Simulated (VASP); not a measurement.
Output of a VASP run:

**OSZICAR**
```
       N       E                     dE             d eps       ncg     rms          rms(c)
DAV:   1    -0.246034300172E+02   -0.24603E+02   -0.18171E-05   428   0.335E-02    0.522E-03
DAV:   2    -0.246034297100E+02    0.30728E-06   -0.73745E-06   432   0.120E-02    0.269E-03
DAV:   3    -0.246034291710E+02    0.53893E-06   -0.57265E-07   336   0.464E-03    0.181E-03
DAV:   4    -0.246034286790E+02    0.49202E-06   -0.12560E-06   378   0.677E-03
   1 F= -.24603429E+02 E0= -.24603429E+02  d E =-.132638E-21
```

**OUTCAR**
```
------------------------ aborting loop because EDIFF is reached ----------------------------------------
  FORCE on cell =-STRESS in cart. coord.  units (eV):
  Direction    XX          YY          ZZ          XY          YZ          ZX
  --------------------------------------------------------------------------------------
  Total       -0.7294655     -0.7294655     -0.1368355      0.0000000     -0.0000000      0.0000000
  in kB       -1.8146694     -1.8146694     -0.3404015      0.0000000     -0.0000000      0.0000000
  external PRESSURE =      -1.3232468 kB  Pullay stress =       0.0000000 kB
  volume of cell :      644.05
      direct lattice vectors                 reciprocal lattice vectors
     4.741319643  0.000000000  0.000000000     0.210911745  0.000000000  0.000000000
     0.000000000  4.741319643  0.000000000     0.000000000  0.210911745  0.000000000
     0.000000000  0.000000000 28.649654091     0.000000000  0.000000000  0.034904435
 POSITION                                       TOTAL-FORCE (eV/Angst)
 -----------------------------------------------------------------------------------
      0.00000      2.37066      9.33285         0.000000     -0.000000      0.004246
      2.37066      0.00000     12.64246        -0.000000     -0.000000     -0.027028
      0.00000      2.37066     16.00719        -0.000000     -0.000000      0.027028
      2.37066      0.00000     19.31681        -0.000000     -0.000000     -0.004246
      0.00000      2.37066     12.63936        -0.000000      0.000000      0.027580
      2.37066      0.00000      9.26927        -0.000000      0.000000      0.002809
      0.00000      2.37066     19.38039        -0.000000     -0.000000     -0.002809
      2.37066      0.00000     16.01029        -0.000000     -0.000000     -0.027580
 -----------------------------------------------------------------------------------
    total drift:                                0.000000      0.000000     -0.000000
  FREE ENERGIE OF THE ION-ELECTRON SYSTEM (eV)
  ---------------------------------------------------
  free  energy   TOTEN  =       -24.6034286790 eV

  energy  without entropy=      -24.6034286790  energy(sigma->0) =      -24.60342868

 total charge

# of ion       s       p       d       tot
------------------------------------------
    1        1.955   5.574   0.020   7.549
    2        1.956   5.576   0.021   7.553
    3        1.956   5.576   0.021   7.553
    4        1.955   5.574   0.020   7.549
    5        1.599   3.296   0.001   4.896
    6        1.599   3.286   0.001   4.886
    7        1.599   3.286   0.001   4.886
    8        1.599   3.296   0.001   4.896
--------------------------------------------------
tot         14.218  35.465   0.085  49.768
```
(Selected blocks of OUTCAR.)

POSCAR:
```
KBr(100) slab
1
    4.7413196427     0.0000000000     0.0000000000
    0.0000000000     4.7413196427     0.0000000000
    0.0000000000     0.0000000000    28.6496540905
K Br
4 4
Direct
  0.0000000000   0.5000000000   0.3257577127
  0.5000000000   0.0000000000   0.4412779383
  0.0000000000   0.5000000000   0.5587220617
  0.5000000000   0.0000000000   0.6742422873
  0.0000000000   0.5000000000   0.4411697980
  0.5000000000   0.0000000000   0.3235384956
  0.0000000000   0.5000000000   0.6764615044
  0.5000000000   0.0000000000   0.5588302020
```

**Question.** Reconstruct the remaining input files.

**Answer.** Several could match; the one computed here: the input of the run itself, PBE GGA, plane waves, VASP's PBE PAW potentials (set 64).

### INCAR
```
ALGO  =  Normal
DIPOL  =  0.5 0.5 0.5
EDIFF  =  1E-6
ENCUT  =  400
GGA  =  PE
IDIPOL  =  3
ISMEAR  =  0
LASPH  =  .True.
LCHARG  =  .False.
LDIPOL  =  .True.
LMAXMIX  =  4
LORBIT  =  11
LREAL  =  .False.
LVHAR  =  .True.
LWAVE  =  .False.
NELM  =  100
NELMIN  =  4
PREC  =  Normal
SIGMA  =  0.05
SYSTEM  =  KBr(100) slab
```

File KPOINTS:
```
Automatic mesh
0
Gamma
4 4 1
0 0 0
```

POTCAR, in this order: K_sv Br (PBE.64 set). Program: vasp_std. Read from the step before: WAVECAR.

The cell is a thin slab with vacuum, built from KBr (rock salt): (100) face.
